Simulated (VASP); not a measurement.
Level of theory: PBE GGA, VASP's PBE PAW potentials (set 64) (plane waves; VASP).

VASP ran on this input.

File KPOINTS:
```
Automatic mesh
0
Gamma
1 1 1
0 0 0
```

POSCAR:
```
Au
1
    0.0000000000     6.1200000000     6.1200000000
    6.1200000000     0.0000000000     6.1200000000
    6.1200000000     6.1200000000     0.0000000000
Au
27
Direct
  0.0000000000   0.0000000000   0.0000000000
  0.0000000000   0.0000000000   0.3333330000
  0.0000000000   0.0000000000   0.6666670000
  0.0000000000   0.3333330000   0.0000000000
  0.0000000000   0.3333330000   0.3333330000
  0.0000000000   0.3333330000   0.6666670000
  0.0000000000   0.6666670000   0.0000000000
  0.0000000000   0.6666670000   0.3333330000
  0.0000000000   0.6666670000   0.6666670000
  0.3333330000   0.0000000000   0.0000000000
  0.3333330000   0.0000000000   0.3333330000
  0.3333330000   0.0000000000   0.6666670000
  0.3333330000   0.3333330000   0.0000000000
  0.3333330000   0.3333330000   0.3333330000
  0.3333330000   0.3333330000   0.6666670000
  0.3333330000   0.6666670000   0.0000000000
  0.3333330000   0.6666670000   0.3333330000
  0.3333330000   0.6666670000   0.6666670000
  0.6666670000   0.0000000000   0.0000000000
  0.6666670000   0.0000000000   0.3333330000
  0.6666670000   0.0000000000   0.6666670000
  0.6666670000   0.3333330000   0.0000000000
  0.6666670000   0.3333330000   0.3333330000
  0.6666670000   0.3333330000   0.6666670000
  0.6666670000   0.6666670000   0.0000000000
  0.6666670000   0.6666670000   0.3333330000
  0.6666670000   0.6666670000   0.6666670000
```

**INCAR**
```
# general
SYSTEM      = Au
PREC        = Normal
ENCUT       = 300
LREAL       = Auto
ISYM        = 0

# electronic loop
EDIFF       = 1E-5
NELM        = 100
NELMIN      = 4
ALGO        = Fast

# smearing
ISMEAR      = -1
SIGMA       = 0.0431

# functional
GGA         = PE

# ions
IBRION      = 0
NSW         = 50
ISIF        = 2
POTIM       = 1.5
TEBEG       = 500
TEEND       = 500
MDALGO      = 2
SMASS       = -3
RANDOM_SEED = 313166 0 0

# output
LWAVE       = .FALSE.
LCHARG      = .FALSE.
```

POTCAR, in this order: Au (PBE.64 set). Program: vasp_gam.

Output

### OUTCAR
```
 ion  position               nearest neighbor table
   1  0.000  0.000  0.000-   2 2.88   3 2.88   4 2.88   6 2.88   7 2.88   8 2.88  10 2.88  12 2.88
                            16 2.88  19 2.88  20 2.88  22 2.88
   2  0.000  0.000  0.333-   1 2.88   4 2.88   5 2.88   8 2.88  10 2.88  11 2.88  17 2.88  20 2.88
                            23 2.88  21 2.88   9 2.88   3 2.89
   3  0.000  0.000  0.667-   1 2.88   6 2.88   7 2.88   9 2.88  12 2.88  18 2.88  19 2.88  21 2.88
                            24 2.88  11 2.88   5 2.88   2 2.89
   4  0.000  0.333  0.000-   1 2.88   2 2.88   5 2.88   6 2.88  10 2.88  13 2.88  15 2.88  22 2.88
                            23 2.88  25 2.88   9 2.88   7 2.89
   5  0.000  0.333  0.333-   2 2.88   4 2.88  11 2.88  13 2.88  14 2.88  23 2.88  26 2.88   7 2.88
                            24 2.88   3 2.88   6 2.89   8 2.89
   6  0.000  0.333  0.667-   1 2.88   3 2.88   4 2.88  12 2.88  15 2.88  22 2.88  24 2.88  27 2.88
                            14 2.88   5 2.89   8 2.89   9 2.89
   7  0.000  0.667  0.000-   1 2.88   3 2.88   8 2.88   9 2.88  16 2.88  18 2.88  19 2.88  25 2.88
                            26 2.88  13 2.88   5 2.88   4 2.89
   8  0.000  0.667  0.333-   1 2.88   2 2.88   7 2.88  16 2.88  17 2.88  20 2.88  26 2.88  14 2.88
                            27 2.88   6 2.89   5 2.89   9 2.89
   9  0.000  0.667  0.667-   3 2.88   7 2.88  18 2.88  21 2.88  25 2.88  27 2.88  15 2.88   4 2.88
                            17 2.88   2 2.88   6 2.89   8 2.89
  10  0.333  0.000  0.000-   1 2.88   2 2.88   4 2.88  11 2.88  12 2.88  13 2.88  15 2.88  16 2.88
                            17 2.88  25 2.88  21 2.88  19 2.89
  11  0.333  0.000  0.333-   2 2.88   5 2.88  10 2.88  13 2.88  14 2.88  17 2.88  26 2.88  18 2.88
                            19 2.88   3 2.88  20 2.89  12 2.89
  12  0.333  0.000  0.667-   1 2.88   3 2.88   6 2.88  10 2.88  15 2.88  16 2.88  18 2.88  27 2.88
                            14 2.88  20 2.89  21 2.89  11 2.89
...
```

### OSZICAR
```
...
       N       E                     dE             d eps       ncg     rms          rms(c)
DAV:   1    -0.961851158001E+02    0.33450E-01   -0.59552E-04   518   0.218E-01    0.863E-03
RMM:   2    -0.961851214134E+02   -0.56133E-05   -0.10590E-04   328   0.188E-02    0.130E-02
RMM:   3    -0.961851214453E+02   -0.31880E-07   -0.15221E-05   204   0.789E-03    0.492E-03
RMM:   4    -0.961851217044E+02   -0.25906E-06   -0.31191E-06   177   0.336E-03
     36 T=   248. E= -.95351972E+02 F= -.96185122E+02 E0= -.96005628E+02  EK= 0.83315E+00 SP= 0.00E+00 SK= 0.00E+00
       N       E                     dE             d eps       ncg     rms          rms(c)
DAV:   1    -0.961527260023E+02    0.32395E-01   -0.62783E-04   494   0.211E-01    0.103E-02
RMM:   2    -0.961527321215E+02   -0.61192E-05   -0.93700E-05   329   0.189E-02    0.186E-02
RMM:   3    -0.961527305149E+02    0.16065E-05   -0.15436E-05   202   0.810E-03    0.413E-03
RMM:   4    -0.961527307023E+02   -0.18735E-06   -0.31088E-06   182   0.344E-03
     37 T=   238. E= -.95351955E+02 F= -.96152731E+02 E0= -.95974070E+02  EK= 0.80078E+00 SP= 0.00E+00 SK= 0.00E+00
       N       E                     dE             d eps       ncg     rms          rms(c)
DAV:   1    -0.961215585501E+02    0.31172E-01   -0.61446E-04   528   0.207E-01    0.910E-03
RMM:   2    -0.961215626234E+02   -0.40733E-05   -0.84337E-05   312   0.180E-02    0.116E-02
RMM:   3    -0.961215627946E+02   -0.17120E-06   -0.13327E-05   197   0.745E-03    0.438E-03
RMM:   4    -0.961215630002E+02   -0.20560E-06   -0.27501E-06   171   0.324E-03
     38 T=   229. E= -.95351951E+02 F= -.96121563E+02 E0= -.95943725E+02  EK= 0.76961E+00 SP= 0.00E+00 SK= 0.00E+00
       N       E                     dE             d eps       ncg     rms          rms(c)
DAV:   1    -0.960917277988E+02    0.29835E-01   -0.43411E-04   544   0.202E-01    0.890E-03
RMM:   2    -0.960917468001E+02   -0.19001E-04   -0.22370E-04   338   0.222E-02    0.157E-02
RMM:   3    -0.960917471452E+02   -0.34517E-06   -0.22395E-05   223   0.919E-03    0.442E-03
RMM:   4    -0.960917475243E+02   -0.37906E-06   -0.47170E-06   184   0.364E-03
     39 T=   220. E= -.95351941E+02 F= -.96091748E+02 E0= -.95914714E+02  EK= 0.73981E+00 SP= 0.00E+00 SK= 0.00E+00
       N       E                     dE             d eps       ncg     rms          rms(c)
DAV:   1    -0.960634294749E+02    0.28318E-01   -0.68591E-04   448   0.197E-01    0.760E-03
RMM:   2    -0.960634391607E+02   -0.96858E-05   -0.13507E-04   332   0.199E-02    0.106E-02
RMM:   3    -0.960634401014E+02   -0.94064E-06   -0.18790E-05   212   0.782E-03    0.420E-03
RMM:   4    -0.960634404890E+02   -0.38760E-06   -0.42663E-06   176   0.339E-03
     40 T=   212. E= -.95351954E+02 F= -.96063440E+02 E0= -.95887195E+02  EK= 0.71149E+00 SP= 0.00E+00 SK= 0.00E+00
       N       E                     dE             d eps       ncg     rms          rms(c)
DAV:   1    -0.960367211324E+02    0.26719E-01   -0.64230E-04   518   0.193E-01    0.864E-03
RMM:   2    -0.960367283395E+02   -0.72071E-05   -0.10464E-04   330   0.192E-02    0.140E-02
RMM:   3    -0.960367282272E+02    0.11236E-06   -0.15710E-05   204   0.813E-03    0.429E-03
RMM:   4    -0.960367284693E+02   -0.24209E-06   -0.33514E-06   185   0.349E-03
     41 T=   204. E= -.95351944E+02 F= -.96036728E+02 E0= -.95861257E+02  EK= 0.68478E+00 SP= 0.00E+00 SK= 0.00E+00
       N       E                     dE             d eps       ncg     rms          rms(c)
DAV:   1    -0.960117946295E+02    0.24934E-01   -0.54954E-04   510   0.188E-01    0.859E-03
RMM:   2    -0.960118000522E+02   -0.54227E-05   -0.88409E-05   319   0.177E-02    0.110E-02
RMM:   3    -0.960118002428E+02   -0.19054E-06   -0.12831E-05   199   0.735E-03    0.396E-03
RMM:   4    -0.960118004521E+02   -0.20931E-06   -0.26649E-06   176   0.318E-03
     42 T=   196. E= -.95351943E+02 F= -.96011800E+02 E0= -.95837086E+02  EK= 0.65986E+00 SP= 0.00E+00 SK= 0.00E+00
       N       E                     dE             d eps       ncg     rms          rms(c)
DAV:   1    -0.959887715145E+02    0.23029E-01   -0.49456E-04   520   0.184E-01    0.768E-03
RMM:   2    -0.959887802928E+02   -0.87783E-05   -0.11611E-04   325   0.183E-02    0.136E-02
RMM:   3    -0.959887803348E+02   -0.41997E-07   -0.14903E-05   206   0.769E-03    0.377E-03
RMM:   4    -0.959887805772E+02   -0.24245E-06   -0.31611E-06   177   0.324E-03
     43 T=   189. E= -.95351945E+02 F= -.95988781E+02 E0= -.95814805E+02  EK= 0.63684E+00 SP= 0.00E+00 SK= 0.00E+00
       N       E                     dE             d eps       ncg     rms          rms(c)
DAV:   1    -0.959677382242E+02    0.21042E-01   -0.75758E-04   488   0.180E-01    0.729E-03
RMM:   2    -0.959677422415E+02   -0.40172E-05   -0.72797E-05   306   0.172E-02    0.895E-03
RMM:   3    -0.959677427050E+02   -0.46354E-06   -0.10863E-05   196   0.670E-03    0.376E-03
RMM:   4    -0.959677428950E+02   -0.19002E-06   -0.22265E-06   167   0.292E-03
     44 T=   183. E= -.95351944E+02 F= -.95967743E+02 E0= -.95794488E+02  EK= 0.61580E+00 SP= 0.00E+00 SK= 0.00E+00
       N       E                     dE             d eps       ncg     rms          rms(c)
DAV:   1    -0.959487168727E+02    0.19026E-01   -0.42775E-04   528   0.177E-01    0.829E-03
RMM:   2    -0.959487251685E+02   -0.82958E-05   -0.10355E-04   331   0.175E-02    0.157E-02
RMM:   3    -0.959487244975E+02    0.67101E-06   -0.14141E-05   200   0.761E-03    0.411E-03
RMM:   4    -0.959487246716E+02   -0.17408E-06   -0.28961E-06   176   0.316E-03
     45 T=   178. E= -.95351932E+02 F= -.95948725E+02 E0= -.95776170E+02  EK= 0.59679E+00 SP= 0.00E+00 SK= 0.00E+00
       N       E                     dE             d eps       ncg     rms          rms(c)
DAV:   1    -0.959318159971E+02    0.16909E-01   -0.60435E-04   486   0.175E-01    0.759E-03
RMM:   2    -0.959318223167E+02   -0.63195E-05   -0.92511E-05   316   0.178E-02    0.989E-03
RMM:   3    -0.959318229202E+02   -0.60352E-06   -0.13953E-05   199   0.715E-03    0.401E-03
RMM:   4    -0.959318231807E+02   -0.26052E-06   -0.30178E-06   169   0.314E-03
     46 T=   173. E= -.95351931E+02 F= -.95931823E+02 E0= -.95759952E+02  EK= 0.57989E+00 SP= 0.00E+00 SK= 0.00E+00
       N       E                     dE             d eps       ncg     rms          rms(c)
DAV:   1    -0.959171143047E+02    0.14709E-01   -0.64053E-04   452   0.172E-01    0.734E-03
RMM:   2    -0.959171185310E+02   -0.42263E-05   -0.66097E-05   292   0.166E-02    0.124E-02
RMM:   3    -0.959171183950E+02    0.13596E-06   -0.11107E-05   196   0.666E-03    0.369E-03
RMM:   4    -0.959171185506E+02   -0.15555E-06   -0.22439E-06   157   0.294E-03
     47 T=   168. E= -.95351927E+02 F= -.95917119E+02 E0= -.95745904E+02  EK= 0.56519E+00 SP= 0.00E+00 SK= 0.00E+00
       N       E                     dE             d eps       ncg     rms          rms(c)
DAV:   1    -0.959046458626E+02    0.12473E-01   -0.52072E-04   504   0.171E-01    0.678E-03
RMM:   2    -0.959046518160E+02   -0.59535E-05   -0.88489E-05   304   0.165E-02    0.834E-03
RMM:   3    -0.959046523943E+02   -0.57831E-06   -0.11194E-05   199   0.657E-03    0.365E-03
RMM:   4    -0.959046525861E+02   -0.19173E-06   -0.22760E-06   155   0.281E-03
     48 T=   164. E= -.95351913E+02 F= -.95904653E+02 E0= -.95734080E+02  EK= 0.55274E+00 SP= 0.00E+00 SK= 0.00E+00
       N       E                     dE             d eps       ncg     rms          rms(c)
DAV:   1    -0.958944498069E+02    0.10203E-01   -0.62903E-04   464   0.172E-01    0.847E-03
RMM:   2    -0.958944574318E+02   -0.76248E-05   -0.92049E-05   316   0.177E-02    0.159E-02
RMM:   3    -0.958944568000E+02    0.63180E-06   -0.14952E-05   204   0.741E-03    0.349E-03
RMM:   4    -0.958944569793E+02   -0.17932E-06   -0.31711E-06   171   0.322E-03
     49 T=   161. E= -.95351902E+02 F= -.95894457E+02 E0= -.95724503E+02  EK= 0.54256E+00 SP= 0.00E+00 SK= 0.00E+00
       N       E                     dE             d eps       ncg     rms          rms(c)
DAV:   1    -0.958865420776E+02    0.79147E-02   -0.71139E-04   436   0.171E-01    0.666E-03
RMM:   2    -0.958865465691E+02   -0.44915E-05   -0.73316E-05   307   0.174E-02    0.839E-03
RMM:   3    -0.958865471976E+02   -0.62849E-06   -0.11510E-05   197   0.662E-03    0.337E-03
RMM:   4    -0.958865473839E+02   -0.18638E-06   -0.23890E-06   158   0.295E-03
     50 T=   159. E= -.95351911E+02 F= -.95886547E+02 E0= -.95717199E+02  EK= 0.53464E+00 SP= 0.00E+00 SK= 0.00E+00
```

**OUTCAR**
```
------------------------ aborting loop because EDIFF is reached ----------------------------------------
  FORCE on cell =-STRESS in cart. coord.  units (eV):
  Direction    XX          YY          ZZ          XY          YZ          ZX
  --------------------------------------------------------------------------------------
  Total       15.3959124     13.0028515     14.8462911      0.3496725     -0.3067879      0.3166714
  in kB       53.8061293     45.4427833     51.8852951      1.2220468     -1.0721723      1.1067134
  external PRESSURE =      50.3780692 kB  Pullay stress =       0.0000000 kB
  kinetic pressure (ideal gas correction) =      1.25 kB
  total pressure  =     51.63 kB
  Total+kin.    55.281      46.820      52.796       1.268      -1.023       1.646
  volume of cell :      458.44
      direct lattice vectors                 reciprocal lattice vectors
     0.000000000  6.120000000  6.120000000    -0.081699346  0.081699346  0.081699346
     6.120000000  0.000000000  6.120000000     0.081699346 -0.081699346  0.081699346
     6.120000000  6.120000000  0.000000000     0.081699346  0.081699346 -0.081699346
 POSITION                                       TOTAL-FORCE (eV/Angst)
 -----------------------------------------------------------------------------------
      6.09769      0.03888      6.11782         0.026423      0.327499      0.080970
      2.10187      8.16191      6.13791        -1.144085     -0.490981     -0.457105
     10.16586     10.23513     12.14847         0.907298      0.152030      1.047021
      8.05633      5.98654      2.10202         0.516194      0.227836     -0.632771
      3.89122      1.99498      1.92146         0.901927      0.200593      0.884640
      6.02815     10.09612      8.07998        -0.469353      0.508920     -0.150825
      4.15626      6.16185     10.19821         0.119750     -0.207466     -0.312010
      6.12377      2.13310      4.05765        -0.028163     -0.436341      0.693673
      8.31179     10.19422     10.33266        -0.388275     -0.038714     -0.957355
     12.13184      8.20986      8.17248         0.809251     -0.107945     -0.561118
      2.09464      4.05733      2.10964        -0.416749      0.237222      0.075673
      4.07303      6.17470      2.12113         0.380618     -0.542079     -0.711335
      8.18529      7.95311      4.08114        -0.235884      1.358754     -0.260079
      4.12070      3.98991      4.10408        -0.211370      0.495243      0.059777
      6.27280      6.03483      4.07414        -1.354781     -0.281155      0.053643
     10.07755      8.16124      6.10183         0.428991      0.155992      0.201720
      6.30461      4.14728      6.09549        -0.792932     -0.241991      0.530068
      8.18124      6.17419      6.16287         0.224678     -0.210648      0.886759
     12.20336     10.15976     10.18735         0.540043      0.335651     -0.047675
      8.22784      6.21840     10.06473        -0.715612     -0.395698      0.724862
      4.23483      8.07471      4.11201        -0.531283      0.313954      0.129282
      1.98539      4.27572      6.06073         0.088610     -0.618858     -0.258555
      4.08552      6.17268      6.12262         0.010906     -1.078119     -0.150823
      6.12001      8.07644      6.14253         0.431664      0.620505     -0.150184
     10.12311     10.08042      8.10553         0.308538      0.883667     -0.020980
      6.04118      6.21146      8.16202         0.268194     -0.642026      0.151784
      8.08413      8.30521      8.28348         0.286600     -0.489365     -0.862684
 -----------------------------------------------------------------------------------
    total drift:                               -0.038800      0.036481     -0.013627
  FREE ENERGIE OF THE ION-ELECTRON SYSTEM (eV)
  ---------------------------------------------------
  free  energy   TOTEN  =       -95.8865473839 eV

  energy  without entropy=      -95.5478505869  energy(sigma->0) =      -95.71719899
  ENERGY OF THE ELECTRON-ION-THERMOSTAT SYSTEM (eV)
  ---------------------------------------------------
% ion-electron   TOTEN  =       -95.886547  see above
  kinetic energy EKIN   =         0.534636
  kin. lattice  EKIN_LAT=         0.000000  (temperature  159.08 K)
  nose potential ES     =         0.000000
  nose kinetic   EPS    =         0.000000
  ---------------------------------------------------
  total energy   ETOTAL =       -95.351911 eV
```
(Selected blocks of OUTCAR.)

### CONTCAR
```
Au
   1.00000000000000
     0.0000000000000000    6.1200000000000001    6.1200000000000001
     6.1200000000000001    0.0000000000000000    6.1200000000000001
     6.1200000000000001    6.1200000000000001    0.0000000000000000
  Au
    27
Direct
     0.0048216688435343   -0.0051778745253079    0.0015318838059520
    -0.0034344391752125    0.0063615384245929    0.3370806477600854
    -0.0018181898518171   -0.0131372791029403    0.6742258262346661
     0.0026329134269833    0.3408336418414599   -0.0244394021692226
     0.0020609539367172    0.3119026063842914    0.3239169783895667
    -0.0075196223209344    0.3277780996740580    0.6572131425835093
    -0.0029570353535158    0.6693314465671081    0.0097953709214659
     0.0054721089053301    0.6575425997183012    0.3430737486919421
    -0.0020354857056041    0.6903788025404809    0.6677573429415959
     0.3472635736293787   -0.0118902105211576   -0.0057824071343396
     0.3327073531794543    0.0120051537816211    0.3302558487825349
     0.3449999692559811    0.0015903302122349    0.6639375052850495
     0.3144574905017135    0.3523947993044475   -0.0149290198899953
     0.3246155470211247    0.3459862561501131    0.3273299351229767
     0.3134127072148332    0.3522967191929757    0.6726704543935822
     0.3419547100736929    0.6550768070897842   -0.0084189188651487
     0.3217443066338719    0.6742503053530823    0.3559151771970739
     0.3395274675165317    0.6674771057876900    0.6693269462804416
     0.6653395137573527   -0.0007396510322101   -0.0052480228817658
     0.6581123728967851   -0.0135487041504502    0.3579663648057913
     0.6496641310813215    0.0222332244922209    0.6697329467131085
     0.6822758618531717    0.3080399339071995    0.0163708763599080
     0.6707334776288921    0.3296948207928651    0.3378744891071723
     0.6616789773771995    0.3420023334132120    0.6579999876268863
     0.6587287674669315    0.6657047474798388   -0.0116019376393385
     0.6807433231198791    0.6529198490352051    0.3342009842960383
     0.6948175770864043    0.6586925981892826    0.6622432512804634
```

At this cut-off the stress carries a Pulay error, which pulls relaxed volumes low.

The cell is a supercell, built from Au (fcc). Its lattice is the typed one, not relaxed at this level. For a metal, 27 atoms at Γ alone are far from converged in k-points, so the energies, forces and pressure aren't those of bulk gold. With SMASS = -3 the run keeps its total energy: the 500 K only sets the starting velocities, and the temperature falls as the atoms leave their ideal sites.
